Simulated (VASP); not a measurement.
# K2ZrI5Br (I4mm) in VASP: single point with PBE

Aim: the single point of K2ZrI5Br with PBE.

All numbers are computed with VASP 6.6.1; they aren't measurements. Logs are shortened: lines on timing, memory, paths and dates and some standing lists are left out, and cuts for length are marked.

### 1 The structure

The structure is tetragonal, space group I4mm (No. 107). The conventional cell has a = 8.104 Å, b = 8.104 Å, c = 10.854 Å, α = 90.00°, β = 90.00°, γ = 90.00°. K (site symmetry 2mm) has 10 I at 3.94 to 4.05 Å and 2 Br at 4.05 Å as nearest neighbours. Zr (site symmetry 4mm) has 1 Br at 2.60 Å and 5 I at 2.84 to 2.87 Å as nearest neighbours. Around Br (site symmetry 4mm) lie 1 Zr at 2.60 Å. Around I (site symmetry m) lie 1 Zr at 2.87 Å. Around I (site symmetry 4mm) lie 1 Zr at 2.84 Å.

The cell was built by a generator and needn't be a form met in nature.

### 2 Single point, PBE, non-collinear spin, zero start, spin-orbit coupling

INCAR

```
SYSTEM = K2ZrI5Br
PREC     = Accurate       ! precision mode
ENCUT    = 520            ! plane-wave cutoff, eV
EDIFF    = 1E-6           ! SCF threshold, eV
ISMEAR   = 0              ! smearing method
SIGMA    = 0.01           ! smearing width, eV
LREAL    = .False.        ! projectors in reciprocal space
LASPH    = .True.         ! aspherical terms in the spheres
NELM     = 150            ! most SCF steps
ALGO     = Normal         ! electronic algorithm
ISIF     = 2              ! what is computed and relaxed
LWAVE    = .False.        ! write WAVECAR
LCHARG   = .False.        ! write CHGCAR
LNONCOLLINEAR= .True.         ! non-collinear magnetism
MAGMOM   = 0 0 0 0 0 0 0 0 0 0 0 0 0 0 0 0 0 0 0 0 0 0 0 0 0 0 0 ! initial moments
LORBIT   = 11             ! projections on sites
LSORBIT  = .True.         ! spin-orbit coupling
GGA_COMPAT= .False.      
LORBMOM  = .True.       
LMAXMIX  = 4              ! l up to which the mixer works
GGA      = PE             ! functional
NBANDS   = 91             ! bands
KPAR     = 4
```

KPOINTS

```
Automatic mesh
0
Gamma
  4 4 4
  0 0 0
```

POSCAR

```
K2ZrI5Br
1.0
   -4.0521759573      4.0521759573      5.4268768682
    4.0521759573     -4.0521759573      5.4268768682
    4.0521759573      4.0521759573     -5.4268768682
K Zr Br I
2 1 1 5
Direct
    0.2485525218      0.7485525218      0.5000000000
    0.7485525218      0.2485525218      0.5000000000
   -0.0065734402     -0.0065734402      0.0000000000
    0.7543099568      0.7543099568      0.0000000000
    0.2500072468      0.7500701005      0.0000000000
    0.7500701005      0.2500072468      0.0000000000
    0.2550037453      0.2550037453      0.0000000000
    0.2500072468      0.2500072468      0.4999371463
    0.7500701005      0.7500701005      0.5000628537
```

Potentials or basis: VASP PAW PBE potentials, release 64 (K_sv, Zr_sv, Br, I).

Launch:

```
cat potpaw_PBE.64/K_sv/POTCAR potpaw_PBE.64/Zr_sv/POTCAR potpaw_PBE.64/Br/POTCAR potpaw_PBE.64/I/POTCAR > POTCAR
mpirun -np 4 vasp_ncl > vasp.out
```

OUTCAR:

```text
SYSTEM = K2ZrI5Br
   PREC = Accurate
   ENCUT = 520
   EDIFF = 1E-6
   ISMEAR = 0
   LREAL = .False.
   LASPH = .True.
   NELM = 150
   ISIF = 2
   LNONCOLLINEAR = .True.
   LORBIT = 11
   LSORBIT = .True.
   GGA = PE

 ion  position               nearest neighbor table
   1  0.249  0.749  0.500-
   2  0.749  0.249  0.500-
   3  0.993  0.993  0.000-   4 2.60   7 2.84   9 2.87   8 2.87   6 2.87   5 2.87
   4  0.754  0.754  0.000-   3 2.60
   5  0.250  0.750  0.000-   3 2.87
   6  0.750  0.250  0.000-   3 2.87
   7  0.255  0.255  0.000-   3 2.84
   8  0.250  0.250  0.500-   3 2.87
   9  0.750  0.750  0.500-   3 2.87

  LATTYP: Found a body centered tetragonal cell.
 ALAT       =     8.1043519146
 C/A-ratio  =     1.3392500536

  Lattice vectors:

 A1 = (  -4.0521759573,   4.0521759573,   5.4268768682)
 A2 = (   4.0521759573,  -4.0521759573,   5.4268768682)
 A3 = (   4.0521759573,   4.0521759573,  -5.4268768682)

Analysis of symmetry for initial positions (statically):
=====================================================================
 Subroutine PRICEL returns:
 Original cell was already a primitive cell.

 Routine SETGRP: Setting up the symmetry group for a
 body centered tetragonal supercell.

 Subroutine GETGRP returns: Found  8 space group operations
 (whereof  8 operations were pure point group operations)
 out of a pool of 16 trial point group operations.

The static configuration has the point symmetry C_4v.

Analysis of symmetry for dynamics (positions and initial velocities):
=====================================================================
 Subroutine PRICEL returns:
 Original cell was already a primitive cell.

 Routine SETGRP: Setting up the symmetry group for a
 body centered tetragonal supercell.

 Subroutine GETGRP returns: Found  8 space group operations
 (whereof  8 operations were pure point group operations)
 out of a pool of 16 trial point group operations.

The dynamic configuration has the point symmetry C_4v.

Analysis of structural, dynamic, and magnetic symmetry:
=====================================================================
 Subroutine PRICEL returns:
 Original cell was already a primitive cell.

 Routine SETGRP: Setting up the symmetry group for a
 body centered tetragonal supercell.

 Subroutine GETGRP returns: Found  8 space group operations
 (whereof  8 operations were pure point group operations)
 out of a pool of 16 trial point group operations.

The overall configuration has the point symmetry C_4v.

 Subroutine INISYM returns: Found  8 space group operations
 (whereof  8 operations are pure point group operations),
 and found     1 'primitive' translations

----------------------------------------------------------------------------------------

                                     Primitive cell

  volume of cell :     356.4401

  direct lattice vectors                    reciprocal lattice vectors
    -4.052175957  4.052175957  5.426876868     0.000000000  0.123390496  0.092134023
     4.052175957 -4.052175957  5.426876868     0.123390496  0.000000000  0.092134023
     4.052175957  4.052175957 -5.426876868     0.123390496  0.123390496  0.000000000

  length of vectors
     7.892480758  7.892480758  7.892480758     0.153993158  0.153993158  0.174500512

  position of ions in fractional coordinates (direct lattice)
     0.248552522  0.748552522  0.500000000
     0.748552522  0.248552522  0.500000000
     0.993426560  0.993426560  0.000000000
     0.754309957  0.754309957  0.000000000
     0.250007247  0.750070100  0.000000000
     0.750070100  0.250007247  0.000000000
     0.255003745  0.255003745  0.000000000
     0.250007247  0.250007247  0.499937146
     0.750070100  0.750070100  0.500062854

  ion indices of the primitive-cell ions
   primitive index   ion index
                 1           1
                 2           2
                 3           3
                 4           4
                 5           5
                 6           6
                 7           7
                 8           8
                 9           9

[... 1699 lines left out ...]
  external PRESSURE =      11.8209645 kB  Pullay stress =       0.0000000 kB

 VOLUME and BASIS-vectors are now :
 -----------------------------------------------------------------------------
  energy-cutoff  :      520.00
  volume of cell :      356.44
      direct lattice vectors                 reciprocal lattice vectors
    -4.052175957  4.052175957  5.426876868     0.000000000  0.123390496  0.092134023
     4.052175957 -4.052175957  5.426876868     0.123390496  0.000000000  0.092134023
     4.052175957  4.052175957 -5.426876868     0.123390496  0.123390496  0.000000000

 POSITION                                       TOTAL-FORCE (eV/Angst)
 -----------------------------------------------------------------------------------
      4.05218     -0.00000      2.69773         0.000000      0.000000      0.000978
     -0.00000      4.05218      2.69773         0.000000      0.000000      0.000978
      0.00000      0.00000     10.78241         0.000000      0.000000      0.004854
      0.00000      0.00000      8.18709         0.000000      0.000000     -0.020516
      2.02634     -2.02634      5.42730        -0.010673      0.010673     -0.000726
     -2.02634      2.02634      5.42730         0.010673     -0.010673     -0.000726
      0.00000      0.00000      2.76775         0.000000      0.000000      0.016609
      2.02583      2.02583      0.00042         0.010673      0.010673     -0.000726
      2.02634      2.02634      5.42730        -0.010673     -0.010673     -0.000726
 -----------------------------------------------------------------------------------
    total drift:                                0.000000      0.000000      0.000215

  FREE ENERGIE OF THE ION-ELECTRON SYSTEM (eV)
  ---------------------------------------------------
  free  energy   TOTEN  =       -31.7123683855 eV

  energy  without entropy=      -31.7123683855  energy(sigma->0) =      -31.71236839

 orbital moment (x)

 # of ion     p       d       tot
 ----------------------------------------
  1        -0.000   0.000  -0.000
  2         0.000  -0.000  -0.000
  3        -0.000  -0.000  -0.000
  4         0.000  -0.000  -0.000
  5         0.000   0.000   0.000
  6        -0.000  -0.000  -0.000
  7        -0.000   0.000  -0.000
  8         0.000   0.000   0.000
  9        -0.000  -0.000  -0.000
 ----------------------------------------
           -0.000  -0.000  -0.000

 orbital moment (y)

 # of ion     p       d       tot
 ----------------------------------------
  1         0.000   0.000   0.000
  2         0.000  -0.000   0.000
  3         0.000   0.000   0.000
  4         0.000   0.000   0.000
  5         0.000   0.000   0.000
  6        -0.000  -0.000  -0.000
  7         0.000  -0.000   0.000
  8        -0.000  -0.000  -0.000
  9         0.000   0.000   0.000
 ----------------------------------------
           -0.000   0.000  -0.000

 orbital moment (z)

 # of ion     p       d       tot
 ----------------------------------------
  1         0.000   0.000   0.000
  2         0.000   0.000   0.000
  3         0.000   0.000   0.000
  4         0.000   0.000   0.000
  5         0.000  -0.000  -0.000
  6         0.000   0.000   0.000
  7         0.000   0.000   0.000
  8         0.000   0.000   0.000
  9         0.000   0.000   0.000
 ----------------------------------------
            0.000   0.000   0.000

 Spin-Orbit-Coupling matrix elements

 Ion:    1  E_soc:     -0.0080066
 l=   1
     0.0000000    -0.0013367    -0.0013301
    -0.0013367     0.0000000    -0.0013348
    -0.0013301    -0.0013348     0.0000000
 l=   2
     0.0000000    -0.0000002     0.0000000    -0.0000002    -0.0000003
    -0.0000002     0.0000000    -0.0000004    -0.0000001    -0.0000001
     0.0000000    -0.0000004     0.0000000    -0.0000004     0.0000000
    -0.0000002    -0.0000001    -0.0000004     0.0000000    -0.0000001
    -0.0000003    -0.0000001     0.0000000    -0.0000001     0.0000000
 l=   3
     0.0000000     0.0000000     0.0000000     0.0000000     0.0000000     0.0000000     0.0000000
     0.0000000     0.0000000     0.0000000     0.0000000     0.0000000     0.0000000     0.0000000
     0.0000000     0.0000000     0.0000000     0.0000000     0.0000000     0.0000000     0.0000000
     0.0000000     0.0000000     0.0000000     0.0000000     0.0000000     0.0000000     0.0000000
[... 149 lines left out ...]
 l=   2
     0.0000000     0.0000017     0.0000000     0.0000017    -0.0000024
     0.0000017     0.0000000    -0.0000073    -0.0000073    -0.0000070
     0.0000000    -0.0000073     0.0000000    -0.0000073     0.0000000
     0.0000017    -0.0000073    -0.0000073     0.0000000    -0.0000070
    -0.0000024    -0.0000070     0.0000000    -0.0000070     0.0000000
 l=   3
     0.0000000     0.0000000     0.0000000     0.0000000     0.0000000     0.0000000     0.0000000
     0.0000000     0.0000000     0.0000000     0.0000000     0.0000000     0.0000000     0.0000000
     0.0000000     0.0000000     0.0000000     0.0000000     0.0000000     0.0000000     0.0000000
     0.0000000     0.0000000     0.0000000     0.0000000     0.0000000     0.0000000     0.0000000
     0.0000000     0.0000000     0.0000000     0.0000000     0.0000000     0.0000000     0.0000000
     0.0000000     0.0000000     0.0000000     0.0000000     0.0000000     0.0000000     0.0000000
     0.0000000     0.0000000     0.0000000     0.0000000     0.0000000     0.0000000     0.0000000

 total charge

# of ion       s       p       d       tot
------------------------------------------
    1        1.950   5.571   0.012   7.533
    2        1.950   5.571   0.012   7.533
    3        2.171   6.003   1.388   9.562
    4        1.614   3.260   0.013   4.888
    5        1.508   2.817   0.013   4.338
    6        1.508   2.817   0.013   4.338
    7        1.510   2.818   0.015   4.343
    8        1.508   2.817   0.013   4.338
    9        1.508   2.817   0.013   4.338
--------------------------------------------------
tot         15.228  34.490   1.491  51.209

 magnetization (x)

# of ion       s       p       d       tot
------------------------------------------
    1       -0.000   0.000   0.000  -0.000
    2       -0.000   0.000   0.000  -0.000
    3        0.000   0.000  -0.000  -0.000
    4        0.000   0.000  -0.000  -0.000
    5       -0.000  -0.000  -0.000  -0.000
    6        0.000   0.000   0.000   0.000
    7        0.000   0.000   0.000   0.000
    8       -0.000  -0.000  -0.000  -0.000
    9        0.000   0.000   0.000   0.000
--------------------------------------------------
tot         -0.000   0.000  -0.000  -0.000

 magnetization (y)

# of ion       s       p       d       tot
------------------------------------------
    1        0.000   0.000  -0.000   0.000
    2        0.000  -0.000   0.000   0.000
    3        0.000   0.000   0.000   0.000
    4        0.000   0.000   0.000   0.000
    5       -0.000  -0.000  -0.000  -0.000
    6        0.000   0.000   0.000   0.000
    7        0.000   0.000  -0.000   0.000
    8        0.000   0.000   0.000   0.000
    9       -0.000  -0.000  -0.000  -0.000
--------------------------------------------------
tot          0.000   0.000   0.000   0.000

 magnetization (z)

# of ion       s       p       d       tot
------------------------------------------
    1        0.000   0.000   0.000   0.000
    2       -0.000  -0.000  -0.000  -0.000
    3        0.000   0.000   0.000   0.000
    4        0.000   0.000   0.000   0.000
    5       -0.000  -0.000   0.000  -0.000
    6        0.000   0.000   0.000   0.000
    7       -0.000   0.000   0.000  -0.000
    8       -0.000   0.000   0.000  -0.000
    9        0.000   0.000   0.000   0.000
--------------------------------------------------
tot         -0.000   0.000   0.000   0.000
```

Run time: 14 min. Hardware: 4 MPI ranks of Intel Xeon Platinum 8259CL at 2.50GHz (Skylake/Cascade Lake), shared host; peak memory 1.9 GiB.

Results:

| Property | Result |
| --- | --- |
| Free energy | -31.7124 eV |
| Pressure | 1.2 GPa |
| Largest force | 0.021 eV/Å |
| Net moment | 0.00 μB per cell |
| Valence electrons inside the program's atomic spheres | K 7.53; Zr 9.56; Br 4.89; I 4.34 |

Forces on the atoms (eV/Å):
```
K    0.000  0.000  0.001
K    0.000  0.000  0.001
Zr   0.000  0.000  0.005
Br   0.000  0.000 -0.021
I   -0.011  0.011 -0.001
I    0.011 -0.011 -0.001
I    0.000  0.000  0.017
I    0.011  0.011 -0.001
I   -0.011 -0.011 -0.001
```

Moments on the atoms (μB; x, y, z):
```
K   0.00 0.00 0.00
K   0.00 0.00 0.00
Zr  0.00 0.00 0.00
Br  0.00 0.00 0.00
I   0.00 0.00 0.00
I   0.00 0.00 0.00
I   0.00 0.00 0.00
I   0.00 0.00 0.00
I   0.00 0.00 0.00
```
